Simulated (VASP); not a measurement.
Output of a VASP run:

### OUTCAR
```
 ion  position               nearest neighbor table
   1  0.495  0.506  0.993-   7 2.40   6 2.44   5 2.48   8 2.56
   2  0.251  0.747  0.496-   8 2.34   6 2.39   5 2.47   7 2.47
   3  0.005  0.005  0.012-   7 2.37   6 2.42   8 2.44   5 2.46
   4  0.757  0.257  0.509-   6 2.41   5 2.42   7 2.44   8 2.49
   5  0.878  0.884  0.509-   4 2.42   3 2.46   2 2.47   1 2.48
   6  0.127  0.631  0.007-   2 2.39   4 2.41   3 2.42   1 2.44
   7  0.374  0.365  0.493-   3 2.37   1 2.40   4 2.44   2 2.47
   8  0.613  0.105  0.979-   2 2.34   3 2.44   4 2.49   1 2.56
  LATTYP: Found a body centered tetragonal cell.
 ALAT       =     5.6588080000
 C/A-ratio  =     1.9643490290
 Subroutine PRICEL returns:
 Original cell was already a primitive cell.
 Subroutine GETGRP returns: Found  1 space group operations
The static configuration has the point symmetry C_1 .
The dynamic configuration has the point symmetry C_1 .
 Subroutine INISYM returns: Found  1 space group operations
 Subroutine IBZKPT returns following result:
 Found     14 irreducible k-points:

 Following reciprocal coordinates:
            Coordinates               Weight
  0.000000  0.000000  0.000000      1.000000
  0.333333  0.000000 -0.000000      2.000000
  0.000000  0.333333 -0.000000      2.000000
  0.000000  0.333333 -0.333333      2.000000
  0.333333  0.000000 -0.333333      2.000000
  0.333333  0.333333 -0.000000      2.000000
 -0.000000 -0.333333 -0.333333      2.000000
  0.333333  0.333333  0.333333      2.000000
 -0.333333 -0.000000 -0.333333      2.000000
 -0.333333  0.333333  0.000000      2.000000
  0.000000  0.000000 -0.333333      2.000000
 -0.333333  0.333333  0.333333      2.000000
 -0.333333  0.333333 -0.333333      2.000000
 -0.333333 -0.333333  0.333333      2.000000
   k-points           NKPTS =     14   k-points in BZ     NKDIM =     14   number of bands    NBANDS=     43
   number of dos      NEDOS =    301   number of ions     NIONS =      8
   total plane-waves  NPLWV =  64000
   dimension x,y,z NGX =    40 NGY =   40 NGZ =   40
   dimension x,y,z NGXF=    80 NGYF=   80 NGZF=   80
   ions per type =               2   2   4
   PREC   = accura    normal or accurate (medium, high low for compatibility)
   ISTART =      0    job   : 0-new  1-cont  2-samecut
   ICHARG =      2    charge: 1-file 2-atom 10-const
   ISPIN  =      1    spin polarized calculation?
   LNONCOLLINEAR =      F non collinear calculations
   LSORBIT =      F    spin-orbit coupling
   INIWAV =      1    electr: 0-lowe 1-rand  2-diag
   ENCUT  =  300.0 eV  22.05 Ry    4.70 a.u.   9.67  9.67  9.67*2*pi/ulx,y,z
   NELM   =    100;   NELMIN=  2; NELMDL= -5     # of ELM steps
   EDIFF  = 0.1E-05   stopping-criterion for ELM
   LREAL  =      F    real-space projection
   NLSPLINE    = F    spline interpolate recip. space projectors
   LMAXMIX     =    4 max onsite mixed and CHGCAR
   VOSKOWN=      0    Vosko Wilk Nusair interpolation
   EDIFFG = 0.1E-04   stopping-criterion for IOM
   NSW    =      0    number of steps for IOM
   NBLOCK =      1;   KBLOCK =      1    inner block; outer block
   IBRION =     -1    ionic relax: 0-MD 1-quasi-New 2-CG
   NFREE  =      0    steps in history (QN), initial steepest desc. (CG)
   ISIF   =      2    stress and relaxation
   ISYM   =      2    0-nonsym 1-usesym 2-fastsym
   TEIN   =    0.0    initial temperature
   TEBEG  =    0.0;   TEEND  =   0.0 temperature during run
   SMASS  =  -3.00    Nose mass-parameter (am)
   PSTRESS=    0.0 pullay stress
   NELECT =      72.0000    total number of electrons
   EFERMI =   0.00;   METHOD = LEGACY
   ISMEAR =    -1;   SIGMA  =   0.05  broadening in eV -4-tet -1-fermi 0-gaus
   IALGO  =     38    algorithm
   LDIAG  =      T    sub-space diagonalisation (order eigenvalues)
   IMIX   =      4    mixing-type and parameters
     AMIX     =   0.40;   BMIX     =  1.00
     AMIX_MAG =   1.60;   BMIX_MAG =  1.00
     AMIN     =   0.10
   GGA     = PE    functional components
   VOSKOWN =     0    Vosko Wilk Nusair interpolation
   LHFCALC =     F    Hartree Fock is set to
...
```

### OSZICAR
```
       N       E                     dE             d eps       ncg     rms          rms(c)
DAV:   1     0.582130666251E+03    0.58213E+03   -0.22823E+04  1223   0.154E+03
DAV:   2     0.648995869806E+02   -0.51723E+03   -0.50356E+03  1236   0.436E+02
DAV:   3    -0.260426335459E+02   -0.90942E+02   -0.88781E+02  1561   0.172E+02
DAV:   4    -0.322543103613E+02   -0.62117E+01   -0.61269E+01  1584   0.449E+01
DAV:   5    -0.325121264860E+02   -0.25782E+00   -0.25701E+00  1704   0.936E+00    0.117E+01
DAV:   6    -0.326353335136E+02   -0.12321E+00   -0.32651E+01  1653   0.830E+01    0.883E+00
DAV:   7    -0.308297133093E+02    0.18056E+01   -0.76984E+00  1560   0.625E+01    0.370E+00
DAV:   8    -0.310453305986E+02   -0.21562E+00   -0.37392E+00  1824   0.209E+01    0.317E+00
DAV:   9    -0.309304281886E+02    0.11490E+00   -0.11582E+00  1664   0.169E+01    0.564E-01
DAV:  10    -0.309303988183E+02    0.29370E-04   -0.72362E-02  1752   0.529E+00    0.214E-01
DAV:  11    -0.309309409181E+02   -0.54210E-03   -0.99934E-03  1688   0.222E+00    0.131E-01
DAV:  12    -0.309314736362E+02   -0.53272E-03   -0.23901E-03  1784   0.653E-01    0.553E-02
DAV:  13    -0.309314794162E+02   -0.57800E-05   -0.31548E-04  1784   0.428E-01    0.158E-02
DAV:  14    -0.309314933458E+02   -0.13930E-04   -0.80174E-05  1616   0.104E-01    0.107E-02
DAV:  15    -0.309314961816E+02   -0.28359E-05   -0.18727E-05  1698   0.751E-02    0.627E-03
DAV:  16    -0.309314964213E+02   -0.23970E-06   -0.59870E-06  1256   0.404E-02
   1 F= -.30931496E+02 E0= -.30929288E+02  d E =-.441697E-02
```

OUTCAR:
```
------------------------ aborting loop because EDIFF is reached ----------------------------------------
  FORCE on cell =-STRESS in cart. coord.  units (eV):
  Direction    XX          YY          ZZ          XY          YZ          ZX
  --------------------------------------------------------------------------------------
  Total        1.1945253      1.5481402      1.5617044      1.1590949      0.4412961      0.0424600
  in kB       10.7533162     13.9366164     14.0587228     10.4343656      3.9726208      0.3822323
  external PRESSURE =      12.9162185 kB  Pullay stress =       0.0000000 kB
  volume of cell :      177.98
      direct lattice vectors                 reciprocal lattice vectors
    -2.829404000  2.829404000  5.557937000     0.000000000  0.176715662  0.089961437
     2.829404000 -2.829404000  5.557937000     0.176715662  0.000000000  0.089961437
     2.829404000  2.829404000 -5.557937000     0.176715662  0.176715662  0.000000000
 POSITION                                       TOTAL-FORCE (eV/Angst)
 -----------------------------------------------------------------------------------
      2.84110      2.78018      0.04094        -0.031234      0.593524     -0.301022
      2.80525      0.00090      2.79045        -0.119080     -0.211832     -0.710420
      0.03508      0.03492     -0.01294        -0.126544     -0.252520     -0.076139
      0.02659      2.85543      2.80900        -0.120194     -0.111921      0.015968
      1.45904      1.42387      6.96475        -0.171796      0.023818     -0.184644
      1.44555     -1.40478      4.16908        -0.339067     -0.505419      0.113373
      1.37060      1.42063      1.36401        -0.071871     -0.141548      0.385488
      1.33440      4.20647     -1.45146         0.979786      0.605899      0.757396
 -----------------------------------------------------------------------------------
    total drift:                                0.000305      0.000485     -0.000587
  FREE ENERGIE OF THE ION-ELECTRON SYSTEM (eV)
  ---------------------------------------------------
  free  energy   TOTEN  =       -30.9314964213 eV

  energy  without entropy=      -30.9270794541  energy(sigma->0) =      -30.92928794
```
(Selected blocks of OUTCAR.)

**POSCAR**
```
CuGaSe2
1
   -2.8294040000     2.8294040000     5.5579370000
    2.8294040000    -2.8294040000     5.5579370000
    2.8294040000     2.8294040000    -5.5579370000
Ga Cu Se
2 2 4
Direct
  0.4949840000   0.5057500000  -0.0066320000
  0.2511920000   0.7467650000   0.4958910000
  0.0050060000   0.0050350000   0.0123700000
  0.7573010000   0.2574000000   0.5092980000
  0.8781780000   0.8843940000   0.5094550000
  0.1268100000   0.6305080000   0.0072060000
  0.3737550000   0.3649150000   0.4932540000
  0.6127740000   0.1052330000  -0.0208420000
```

Q: Reconstruct the remaining input files.

A: This is not unique; one that fits is the input of the run itself, PBE GGA, plane waves, VASP's PBE PAW potentials (set 64).

**INCAR**
```
# general
SYSTEM  = CuGaSe2
PREC    = Accurate
ENCUT   = 300   # plane-wave cut-off (eV)
LREAL   = .False.   # projection in real space or not
LASPH   = .True.   # aspherical one-centre terms

# electronic loop
EDIFF   = 1E-6   # SCF stop (eV)
NELM    = 100
ALGO    = Normal   # blocked Davidson
LMAXMIX = 4

# smearing
ISMEAR  = -1
SIGMA   = 0.05

# functional
GGA     = PE   # PBE

# ions
ISIF    = 2   # forces and stress, cell fixed

# output
LWAVE   = .False.
LCHARG  = .False.
```

File KPOINTS:
```
Automatic mesh
0
Gamma
3 3 3
0 0 0
```

POTCAR, in this order: Ga_d Cu Se (PBE.64 set). Program: vasp_std.

At this cut-off the stress carries a Pulay error, which pulls relaxed volumes low.

The structure is a typed CuGaSe2 crystal. The cell was not relaxed at this level, atoms are displaced from their ideal sites. The k-mesh is coarse (spacing up to 0.52 per Å, 2π included), so the numbers may not be converged in it.
